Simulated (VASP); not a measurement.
Wanted: the native input for a VASP 6.6.1 run.

```yaml
Task: relaxation of the atoms
Functional: PBE
Dispersion: D3(BJ)
Potentials_or_basis: VASP PAW PBE potentials, release 64 (V_sv, N, Al)
Cutoff: 520 eV
k_mesh: 11 × 11 × 1
Occupations: methfessel-paxton, width 0.1 eV
Spin: no spin polarisation
Dipole_correction: yes
Atoms_held_fixed_from_0: "[0, 4]"
Further_INCAR_settings: ALGO = Fast; EDIFF = 1e-06; IBRION = 2; EDIFFG = -0.02; NSW = 90
```

The structure of AlVN (an interface model) lies in POSCAR:

```
AlVN
1.0
    2.8857310900      0.0000000000      0.0000000000
    0.0000000000      2.8857310900      0.0000000000
    0.0000000000      0.0000000000     25.8881743900
V N Al
4 4 4
Selective dynamics
Direct
    0.0000000000      0.0000000000      0.2317660500  F F F
    0.5000000000      0.5000000000      0.3105866000  T T T
    0.0000000000      0.0000000000      0.3894071400  T T T
    0.5000000000      0.5000000000      0.4682276900  T T T
    0.5000000000      0.5000000000      0.2317660500  F F F
    0.0000000000      0.0000000000      0.3105866000  T T T
    0.5000000000      0.5000000000      0.3894071400  T T T
    0.0000000000      0.0000000000      0.4682276900  T T T
    0.0000000000      0.0000000000      0.5416202700  T T T
    0.5000000000      0.5000000000      0.6171594400  T T T
    0.0000000000      0.0000000000      0.6926986000  T T T
    0.5000000000      0.5000000000      0.7682339500  T T T
```

The cell was built by a generator and needn't be a form met in nature.

One way to write it, as run:

INCAR

```
  PREC = Accurate
  ENCUT = 520
  EDIFF = 1E-6
  ISMEAR = 1
  SIGMA = 0.1
  LREAL = False
  LASPH = True
  NELM = 120
  ALGO = Fast
  ISIF = 2
  LWAVE = False
  LCHARG = False
  LDIPOL = True
  IDIPOL = 3
  DIPOL = 0.5 0.5 0.452
  GGA = PE
  IVDW = 12
  IBRION = 2
  NSW = 90
  EDIFFG = -0.02
  KPAR = 4
```

KPOINTS

```
regular mesh
0
Gamma
  11 11 1
```

Potentials or basis: VASP PAW PBE potentials, release 64 (V_sv, N, Al).

The run is started by

```console
$ cat potpaw_PBE.64/V_sv/POTCAR potpaw_PBE.64/N/POTCAR potpaw_PBE.64/Al/POTCAR > POTCAR
$ mpirun -np 4 vasp_std > vasp.out
```

Results of the run:

The energy gained by relaxing is 25.1 meV/atom, the ionic steps are 24 and the band gap on the k mesh is none (metal or under the smearing width). The dispersion energy per atom is -0.362 eV.

Caveat: the run has no spin polarisation.

It took 17 min on 4 MPI ranks on Intel(R) Xeon(R) 6975P-C (Granite Rapids), with other jobs on the host, peak memory 0.48 GiB a rank.
